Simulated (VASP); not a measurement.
# LaCr2Si2C: structure and properties in VASP, part 13 of 14

Aim: relax LaCr2Si2C, then compute properties on the relaxed cell. The start is a computed cell from the Materials Project.

VASP 6.6.1, plane waves and PAW; the level of theory is named at each step.

Still holding for the runs below: The magnetic order is the lowest of the few collinear ones that converged above; longer or canted patterns were not tried. The k-mesh is coarse for a metal. A U on the itinerant d states of such a compound is hard to justify; it moves the bands at the Fermi level and favours large moments.

So far, largest spin moment in the PAW sphere (μB): step 2 (magnetic order: ferromagnetic) 2.59; step 5 (magnetic order: antiferromagnetic, q = (1/2, 1/2, 1/2)) 2.68; step 8 (relaxing cell and atoms (rev-vdW-DF2 + U)) 2.75; step 12 (density of states (rev-vdW-DF2 + U)) 2.8; step 13 (volume scan with rev-vdW-DF2 + U) 2.63.

### Step 14. Volume scan with rev-vdW-DF2 + U (run 2)

Level of this step: rev-vdW-DF2, DFT+U (Cr d 4 eV), spin-polarised from a ferromagnetic start; plane waves and PAW (La, Cr_pv, Si, C) (VASP).

The input, INCAR:

```
SYSTEM = LaCr2Si2C
PREC = Accurate
ENCUT = 520
EDIFF = 1E-06
NELM = 150
ISMEAR = 0
SIGMA = 0.05
LREAL = .FALSE.
ALGO = Normal
GGA = MK
AGGAC = 0
LUSE_VDW = .TRUE.
PARAM1 = 0.1234
PARAM2 = 0.711357
ZAB_VDW = -1.8867
LASPH = .TRUE.
NBANDS = 35
ISPIN = 2
MAGMOM = -0.036 2.756 2.756 -0.151 -0.151 -0.354
LDAU = .TRUE.
LDAUTYPE = 2
LDAUL = -1 2 -1 -1
LDAUU = 0 4 0 0
LDAUJ = 0 0 0 0
LDAUPRINT = 1
LMAXMIX = 6
AMIX = 0.2
BMIX = 1E-04
AMIX_MAG = 0.8
BMIX_MAG = 1E-04
LORBIT = 11
LWAVE = .FALSE.
LCHARG = .FALSE.
KPAR = 8
ISIF = 2
```

The input, POSCAR:

```
LaCr2Si2C
1.0
    4.0477553214      0.0000000000      0.0000000000
    0.0000000000      4.0477553214      0.0000000000
    0.0000000000      0.0000000000      5.5326470095
La Cr Si C
1 2 2 1
Direct
    0.0000000000      0.0000000000      0.0000000000
    0.0000000000      0.5000000000      0.5000000000
    0.5000000000      0.0000000000      0.5000000000
    0.5000000000      0.5000000000      0.7872373499
    0.5000000000      0.5000000000      0.2127626501
    0.0000000000      0.0000000000      0.5000000000
```

The input, KPOINTS:

```
Automatic mesh
0
Gamma
6 6 4
0 0 0
```

Potentials, in the order of the species: La, Cr_pv, Si and C (PBE family, release 64).

The run is started by

```console
$ mpirun -np 8 vasp_std
```

Output:

```text
[... set-up lines as in an earlier step ...]
 entering main loop
       N       E                     dE             d eps       ncg     rms          rms(c)
DAV:   1     0.462279035642E+03    0.46228E+03   -0.21891E+04  5232   0.182E+03
DAV:   2     0.334329678104E+02   -0.42885E+03   -0.39446E+03  4435   0.400E+02
DAV:   3    -0.321889520951E+02   -0.65622E+02   -0.60707E+02  5508   0.142E+02
DAV:   4    -0.370996605751E+02   -0.49107E+01   -0.46912E+01  7487   0.404E+01
DAV:   5    -0.373172446768E+02   -0.21758E+00   -0.21474E+00  6624   0.698E+00    0.329E+01
DAV:   6    -0.327156726716E+02    0.46016E+01   -0.11741E+02  6735   0.612E+01    0.227E+01
DAV:   7    -0.280086152575E+02    0.47071E+01   -0.41833E+01  6618   0.409E+01    0.969E+00
DAV:   8    -0.285814245540E+02   -0.57281E+00   -0.41639E+00  6888   0.107E+01    0.687E+00
DAV:   9    -0.289352887288E+02   -0.35386E+00   -0.14139E+00  6617   0.671E+00    0.410E+00
DAV:  10    -0.289928310703E+02   -0.57542E-01   -0.53947E-01  6890   0.396E+00    0.271E+00
DAV:  11    -0.289941941531E+02   -0.13631E-02   -0.12514E-01  6343   0.180E+00    0.145E+00
DAV:  12    -0.290146165254E+02   -0.20422E-01   -0.75074E-02  6197   0.185E+00    0.455E-01
DAV:  13    -0.290176399519E+02   -0.30234E-02   -0.11067E-02  7264   0.653E-01    0.369E-01
DAV:  14    -0.290182570665E+02   -0.61711E-03   -0.17378E-03  6077   0.199E-01    0.276E-01
DAV:  15    -0.290190021249E+02   -0.74506E-03   -0.30101E-03  6701   0.215E-01    0.143E-01
DAV:  16    -0.290195048274E+02   -0.50270E-03   -0.82567E-04  6165   0.128E-01    0.730E-02
DAV:  17    -0.290195962096E+02   -0.91382E-04   -0.17668E-04  6565   0.660E-02    0.376E-02
DAV:  18    -0.290196327663E+02   -0.36557E-04   -0.49969E-05  6296   0.354E-02    0.231E-02
DAV:  19    -0.290196496880E+02   -0.16922E-04   -0.21788E-05  5522   0.220E-02    0.112E-02
DAV:  20    -0.290196535918E+02   -0.39037E-05   -0.91987E-06  5767   0.173E-02    0.735E-03
DAV:  21    -0.290196537673E+02   -0.17556E-06   -0.16004E-06  3700   0.104E-02
   1 F= -.29019654E+02 E0= -.29018836E+02  d E =-.163471E-02  mag=     4.6468
```

Wall time 3.4 min (8 MPI ranks of AMD EPYC 7R43, shared host); peak memory 4.4 GiB.

Parts of OUTCAR (step 14):

```text
   ENCUT  =  520.0 eV  38.22 Ry    6.18 a.u.   7.53  7.53 10.29*2*pi/ulx,y,z

   NELECT =      47.0000    total number of electrons

atom =   2  type =  2  l = 2

 onsite density matrix

spin component  1

  0.4275  0.0000  0.0000  0.0000 -0.0000
  0.0000  0.7953  0.0000 -0.0000  0.0000
  0.0000  0.0000  0.7403  0.0000 -0.1025
  0.0000 -0.0000  0.0000  0.7809 -0.0000
 -0.0000  0.0000 -0.1025 -0.0000  0.7025

spin component  2

  0.1543 -0.0000 -0.0000 -0.0000  0.0000
 -0.0000  0.0834 -0.0000  0.0000 -0.0000
 -0.0000 -0.0000  0.1313  0.0000  0.1198
 -0.0000  0.0000  0.0000  0.1650  0.0000
  0.0000 -0.0000  0.1198  0.0000  0.2545

 occupancies and eigenvectors

  o =  0.0582  v =  0.0000  0.0000  0.0000  0.0000  0.0000  0.0000  0.0000 -0.8536 -0.0000  0.5209      0.0000  0.0000  0.0000  0.0000  0.0000  0.0000  0.0000  0.0000  0.0000  0.0000
  o =  0.0834  v =  0.0000  0.0000  0.0000  0.0000  0.0000  0.0000 -1.0000 -0.0000 -0.0000  0.0000      0.0000  0.0000  0.0000  0.0000  0.0000  0.0000  0.0000  0.0000  0.0000  0.0000
  o =  0.1543  v =  0.0000  0.0000  0.0000  0.0000  0.0000  1.0000  0.0000  0.0000  0.0000  0.0000      0.0000  0.0000  0.0000  0.0000  0.0000  0.0000  0.0000  0.0000  0.0000  0.0000
  o =  0.1650  v =  0.0000  0.0000  0.0000  0.0000  0.0000  0.0000  0.0000  0.0000 -1.0000 -0.0000      0.0000  0.0000  0.0000  0.0000  0.0000  0.0000  0.0000  0.0000  0.0000  0.0000
  o =  0.3276  v =  0.0000  0.0000  0.0000  0.0000  0.0000  0.0000  0.0000  0.5209 -0.0000  0.8536      0.0000  0.0000  0.0000  0.0000  0.0000  0.0000  0.0000  0.0000  0.0000  0.0000
  o =  0.4275  v =  1.0000  0.0000  0.0000  0.0000  0.0000  0.0000  0.0000  0.0000  0.0000  0.0000      0.0000  0.0000  0.0000  0.0000  0.0000  0.0000  0.0000  0.0000  0.0000  0.0000
  o =  0.6172  v =  0.0000  0.0000  0.6397  0.0000  0.7687  0.0000  0.0000  0.0000  0.0000  0.0000      0.0000  0.0000  0.0000  0.0000  0.0000  0.0000  0.0000  0.0000  0.0000  0.0000
  o =  0.7809  v =  0.0000 -0.0000 -0.0000 -1.0000  0.0000  0.0000  0.0000  0.0000  0.0000  0.0000      0.0000  0.0000  0.0000  0.0000  0.0000  0.0000  0.0000  0.0000  0.0000  0.0000
  o =  0.7953  v =  0.0000  1.0000  0.0000 -0.0000 -0.0000  0.0000  0.0000  0.0000  0.0000  0.0000      0.0000  0.0000  0.0000  0.0000  0.0000  0.0000  0.0000  0.0000  0.0000  0.0000
  o =  0.8256  v =  0.0000 -0.0000  0.7687 -0.0000 -0.6397  0.0000  0.0000  0.0000  0.0000  0.0000      0.0000  0.0000  0.0000  0.0000  0.0000  0.0000  0.0000  0.0000  0.0000  0.0000

atom =   3  type =  2  l = 2

 onsite density matrix

spin component  1

  0.4275 -0.0000 -0.0000 -0.0000  0.0000
 -0.0000  0.7809  0.0000 -0.0000  0.0000
 -0.0000  0.0000  0.7403  0.0000  0.1025
 -0.0000 -0.0000  0.0000  0.7953  0.0000
  0.0000  0.0000  0.1025  0.0000  0.7025

spin component  2

  0.1543 -0.0000 -0.0000  0.0000 -0.0000
 -0.0000  0.1650 -0.0000  0.0000 -0.0000
 -0.0000 -0.0000  0.1313 -0.0000 -0.1198
  0.0000  0.0000 -0.0000  0.0834  0.0000
 -0.0000 -0.0000 -0.1198  0.0000  0.2545

 occupancies and eigenvectors

  o =  0.0582  v =  0.0000  0.0000  0.0000  0.0000  0.0000  0.0000  0.0000 -0.8536 -0.0000 -0.5209      0.0000  0.0000  0.0000  0.0000  0.0000  0.0000  0.0000  0.0000  0.0000  0.0000
  o =  0.0834  v =  0.0000  0.0000  0.0000  0.0000  0.0000  0.0000  0.0000  0.0000 -1.0000  0.0000      0.0000  0.0000  0.0000  0.0000  0.0000  0.0000  0.0000  0.0000  0.0000  0.0000
  o =  0.1543  v =  0.0000  0.0000  0.0000  0.0000  0.0000  1.0000  0.0000  0.0000  0.0000  0.0000      0.0000  0.0000  0.0000  0.0000  0.0000  0.0000  0.0000  0.0000  0.0000  0.0000
  o =  0.1650  v =  0.0000  0.0000  0.0000  0.0000  0.0000  0.0000  1.0000  0.0000  0.0000  0.0000      0.0000  0.0000  0.0000  0.0000  0.0000  0.0000  0.0000  0.0000  0.0000  0.0000
  o =  0.3276  v =  0.0000  0.0000  0.0000  0.0000  0.0000  0.0000 -0.0000 -0.5209  0.0000  0.8536      0.0000  0.0000  0.0000  0.0000  0.0000  0.0000  0.0000  0.0000  0.0000  0.0000
  o =  0.4275  v =  1.0000  0.0000  0.0000  0.0000  0.0000  0.0000  0.0000  0.0000  0.0000  0.0000      0.0000  0.0000  0.0000  0.0000  0.0000  0.0000  0.0000  0.0000  0.0000  0.0000
  o =  0.6172  v =  0.0000 -0.0000 -0.6397 -0.0000  0.7687  0.0000  0.0000  0.0000  0.0000  0.0000      0.0000  0.0000  0.0000  0.0000  0.0000  0.0000  0.0000  0.0000  0.0000  0.0000
  o =  0.7809  v =  0.0000 -1.0000  0.0000  0.0000  0.0000  0.0000  0.0000  0.0000  0.0000  0.0000      0.0000  0.0000  0.0000  0.0000  0.0000  0.0000  0.0000  0.0000  0.0000  0.0000
  o =  0.7953  v =  0.0000  0.0000 -0.0000  1.0000 -0.0000  0.0000  0.0000  0.0000  0.0000  0.0000      0.0000  0.0000  0.0000  0.0000  0.0000  0.0000  0.0000  0.0000  0.0000  0.0000
  o =  0.8256  v =  0.0000 -0.0000 -0.7687 -0.0000 -0.6397  0.0000  0.0000  0.0000  0.0000  0.0000      0.0000  0.0000  0.0000  0.0000  0.0000  0.0000  0.0000  0.0000  0.0000  0.0000

 E-fermi :   9.6803

 spin component 1
 k-point     1 :       0.0000    0.0000    0.0000
  band No.  band energies     occupation
    ...
     21       7.1225      1.00000
     22       7.4056      1.00000
     23       7.4056      1.00000
     24       8.0446      1.00000
     25       9.2174      1.00000
     26       9.9152      0.00000
     27       9.9152      0.00000
     28       9.9719      0.00000
     29      10.1606      0.00000
     30      11.8409      0.00000
    ...

 k-point     2 :       0.1667    0.0000    0.0000
  band No.  band energies     occupation
    ...
     22       7.2831      1.00000
     23       7.4237      1.00000
     24       7.5979      1.00000
     25       9.4541      1.00000
     26       9.6218      0.95111
     27       9.7511      0.02264
     28      10.3796      0.00000
     29      10.3909      0.00000
     30      10.8060      0.00000
     31      11.9006      0.00000
    ...

Total vdW correction in eV:      5.8888693

  Total        3.1237831      3.1237831      2.7555055      0.0000000     -0.0000000      0.0000000
  in kB       55.2115555     55.2115555     48.7024037      0.0000000     -0.0000000      0.0000000
  external PRESSURE =      53.0418382 kB  Pullay stress =       0.0000000 kB

 POSITION                                       TOTAL-FORCE (eV/Angst)
 -----------------------------------------------------------------------------------
      0.00000      0.00000      0.00000         0.000000      0.000000      0.000000
      0.00000      2.02388      2.76632         0.000000      0.000000      0.000000
      2.02388      0.00000      2.76632         0.000000      0.000000      0.000000
      2.02388      2.02388      4.35551        -0.000000     -0.000000     -0.088450
      2.02388      2.02388      1.17714         0.000000      0.000000      0.088450
      0.00000      0.00000      2.76632         0.000000      0.000000      0.000000
 -----------------------------------------------------------------------------------
    total drift:                                0.000000     -0.000000      0.000000

  FREE ENERGIE OF THE ION-ELECTRON SYSTEM (eV)
  ---------------------------------------------------
  free  energy   TOTEN  =       -29.0196537673 eV

  energy  without entropy=      -29.0180190532  energy(sigma->0) =      -29.01883641

Total vdW correction in eV:      5.8888394

 magnetization (x)
# of ion       s       p       d       f       tot
--------------------------------------------------
    1       -0.002  -0.006   0.013  -0.023  -0.018
    2        0.009   0.019   2.650   0.000   2.678
    3        0.009   0.019   2.650   0.000   2.678
    4       -0.030  -0.111   0.000   0.000  -0.141
    5       -0.030  -0.111   0.000   0.000  -0.141
    6       -0.035  -0.292   0.000   0.000  -0.326
--------------------------------------------------
tot         -0.080  -0.483   5.314  -0.023   4.728

[... 4 parts as in an earlier step ...]

[... 17 further parts left out ...]
```

Numbers from this step:

* free energy (TOTEN): -29.02 eV
* energy at zero smearing: -29.02 eV
* Fermi energy: 9.680 eV
* pressure: 5.304 GPa
* moment of the cell, from the last line of the log: 4.647 μB

Spin moment in the PAW sphere by atom:

```
atom  spin moment in the PAW sphere (μB)
 La1                               -0.02
 Cr2                                2.68
 Cr3                                2.68
 Si4                               -0.14
 Si5                               -0.14
  C6                               -0.33
```

Force by atom:

```
atom  x (eV/Å)  y (eV/Å)  z (eV/Å)    size
 La1    0.0000    0.0000    0.0000  0.0000
 Cr2    0.0000    0.0000    0.0000  0.0000
 Cr3    0.0000    0.0000    0.0000  0.0000
 Si4    0.0000    0.0000   -0.0885  0.0885
 Si5    0.0000    0.0000    0.0885  0.0885
  C6    0.0000    0.0000    0.0000  0.0000
```

The pressure falls from 8.35 to 5.30 GPa.

The run ends at a pressure of 5.30 GPa, with forces up to 0.088 eV/Å.

### Step 15. Volume scan with rev-vdW-DF2 + U (run 3)

INCAR is that of step 14.

Changes to POSCAR since step 14:

```diff
@@ -2,5 +2,5 @@
 1.0
-    4.0477553214      0.0000000000      0.0000000000
-    0.0000000000      4.0477553214      0.0000000000
-    0.0000000000      0.0000000000      5.5326470095
+    4.0756717575      0.0000000000      0.0000000000
+    0.0000000000      4.0756717575      0.0000000000
+    0.0000000000      0.0000000000      5.5708044016
 La Cr Si C
```

KPOINTS is that of step 14.

The run is started by

```console
$ mpirun -np 8 vasp_std
```

Output:

```text
[... set-up lines as in an earlier step ...]
 entering main loop
       N       E                     dE             d eps       ncg     rms          rms(c)
DAV:   1     0.462135147286E+03    0.46214E+03   -0.21689E+04  5216   0.181E+03
DAV:   2     0.331750245679E+02   -0.42896E+03   -0.39550E+03  4494   0.397E+02
DAV:   3    -0.321131501488E+02   -0.65288E+02   -0.60498E+02  5517   0.142E+02
DAV:   4    -0.370519019067E+02   -0.49388E+01   -0.47002E+01  7373   0.400E+01
[...]
DAV:  19    -0.290656409702E+02   -0.21630E-04   -0.34862E-05  5573   0.279E-02    0.137E-02
DAV:  20    -0.290656455508E+02   -0.45806E-05   -0.15095E-05  6200   0.219E-02    0.975E-03
DAV:  21    -0.290656455528E+02   -0.19963E-08   -0.29018E-06  4709   0.117E-02
   1 F= -.29065646E+02 E0= -.29064794E+02  d E =-.170296E-02  mag=     4.6592
```

Elapsed: 3.3 min, on 8 MPI ranks; peak memory 4.5 GiB.

From OUTCAR (step 15):

```text
  Total        1.5262080      1.5262080      1.3212567      0.0000000      0.0000000     -0.0000000
  in kB       26.4245738     26.4245738     22.8760727      0.0000000      0.0000000     -0.0000000
  external PRESSURE =      25.2417401 kB  Pullay stress =       0.0000000 kB

 POSITION                                       TOTAL-FORCE (eV/Angst)
 -----------------------------------------------------------------------------------
      0.00000      0.00000      0.00000         0.000000      0.000000      0.000000
      0.00000      2.03784      2.78540         0.000000      0.000000      0.000000
      2.03784      0.00000      2.78540         0.000000      0.000000      0.000000
      2.03784      2.03784      4.38555        -0.000000     -0.000000     -0.031661
      2.03784      2.03784      1.18526         0.000000     -0.000000      0.031661
      0.00000      0.00000      2.78540         0.000000      0.000000      0.000000
 -----------------------------------------------------------------------------------
    total drift:                                0.000000     -0.000000      0.000000

  FREE ENERGIE OF THE ION-ELECTRON SYSTEM (eV)
  ---------------------------------------------------
  free  energy   TOTEN  =       -29.0656455528 eV

  energy  without entropy=      -29.0639425962  energy(sigma->0) =      -29.06479407

 magnetization (x)
# of ion       s       p       d       f       tot
--------------------------------------------------
    1       -0.002  -0.007   0.008  -0.026  -0.026
    2        0.009   0.018   2.690   0.000   2.717
    3        0.009   0.018   2.690   0.000   2.717
    4       -0.031  -0.115   0.000   0.000  -0.146
    5       -0.031  -0.115   0.000   0.000  -0.146
    6       -0.036  -0.304   0.000   0.000  -0.340
--------------------------------------------------
tot         -0.081  -0.505   5.388  -0.026   4.776

[... 1 part as in an earlier step ...]

[... 2 further parts left out ...]
[key lines of the parts left out:]
E-fermi :   9.4249
```

Spin moment in the PAW sphere by atom:

```
atom  spin moment in the PAW sphere (μB)
 La1                               -0.03
 Cr2                                2.72
 Cr3                                2.72
 Si4                               -0.15
 Si5                               -0.15
  C6                               -0.34
```

The pressure falls from 5.30 to 2.52 GPa.

The run ends at a pressure of 2.52 GPa, with forces up to 0.032 eV/Å.

### Step 16. Volume scan with rev-vdW-DF2 + U (run 4)

INCAR is that of step 15.

Changes to POSCAR since step 15:

```diff
@@ -2,5 +2,5 @@
 1.0
-    4.0756717575      0.0000000000      0.0000000000
-    0.0000000000      4.0756717575      0.0000000000
-    0.0000000000      0.0000000000      5.5708044016
+    4.1032109156      0.0000000000      0.0000000000
+    0.0000000000      4.1032109156      0.0000000000
+    0.0000000000      0.0000000000      5.6084461137
 La Cr Si C
```

KPOINTS is that of step 15.

The run is started by

```console
$ mpirun -np 8 vasp_std
```

Output:

```text
[... set-up lines as in an earlier step ...]
 entering main loop
       N       E                     dE             d eps       ncg     rms          rms(c)
DAV:   1     0.461628137706E+03    0.46163E+03   -0.21750E+04  5088   0.180E+03
DAV:   2     0.301007878479E+02   -0.43153E+03   -0.39965E+03  4555   0.396E+02
DAV:   3    -0.322233623797E+02   -0.62324E+02   -0.57735E+02  5384   0.140E+02
DAV:   4    -0.369981123459E+02   -0.47747E+01   -0.45706E+01  7448   0.390E+01
[...]
DAV:  19    -0.290804403705E+02   -0.29779E-04   -0.55011E-05  6013   0.375E-02    0.174E-02
DAV:  20    -0.290804443507E+02   -0.39802E-05   -0.18174E-05  6207   0.208E-02    0.124E-02
DAV:  21    -0.290804440345E+02    0.31623E-06   -0.31887E-06  4740   0.101E-02
   1 F= -.29080444E+02 E0= -.29079299E+02  d E =-.228922E-02  mag=     4.6606
```

Wall time 3.4 min (8 MPI ranks); peak memory 4.8 GiB; 27 min of CPU time.

From OUTCAR (step 16):

```text
  Total        0.0384660      0.0384660      0.0229903      0.0000000     -0.0000000      0.0000000
  in kB        0.6526750      0.6526750      0.3900899      0.0000000     -0.0000000      0.0000000
  external PRESSURE =       0.5651466 kB  Pullay stress =       0.0000000 kB

 POSITION                                       TOTAL-FORCE (eV/Angst)
 -----------------------------------------------------------------------------------
      0.00000      0.00000      0.00000        -0.000000     -0.000000      0.000000
      0.00000      2.05161      2.80422        -0.000000     -0.000000      0.000000
      2.05161      0.00000      2.80422        -0.000000     -0.000000      0.000000
      2.05161      2.05161      4.41518        -0.000000      0.000000      0.001304
      2.05161      2.05161      1.19327         0.000000     -0.000000     -0.001304
      0.00000      0.00000      2.80422        -0.000000     -0.000000      0.000000
 -----------------------------------------------------------------------------------
    total drift:                                0.000000      0.000000     -0.000000

  FREE ENERGIE OF THE ION-ELECTRON SYSTEM (eV)
  ---------------------------------------------------
  free  energy   TOTEN  =       -29.0804440345 eV

  energy  without entropy=      -29.0781548145  energy(sigma->0) =      -29.07929942

[... 3 parts as in an earlier step ...]

[... 1 further part left out ...]
[key lines of the parts left out:]
E-fermi :   9.1704
```

Spin moment in the PAW sphere by atom:

```
atom  spin moment in the PAW sphere (μB)
 La1                               -0.04
 Cr2                                2.76
 Cr3                                2.76
 Si4                               -0.15
 Si5                               -0.15
  C6                               -0.35
```

The pressure falls from 2.52 to 0.06 GPa.

The run ends at a pressure of 0.06 GPa, with forces up to 0.0013 eV/Å.

(Continued in part 14 of 14.)

[Lines on the potential files, build, host, timing and source positions are cut from VASP's logs without a mark.]

[Logs are printed without paths, hosts, clocks, repeated set-up lines and the standing remarks that a program may print on its own settings, such as how far it seeks lower states.]

[Hosts, paths, dates, database ids (printed as entryN), source tags and the programs' standing remarks are cut or masked in the printed files.]

[A measured line is paired with the nearest computed mode of its activity, which favours agreement.]

[In band tables of VASP the shares of atoms and orbitals are scaled to a sum of 1 inside the atoms' spheres.]
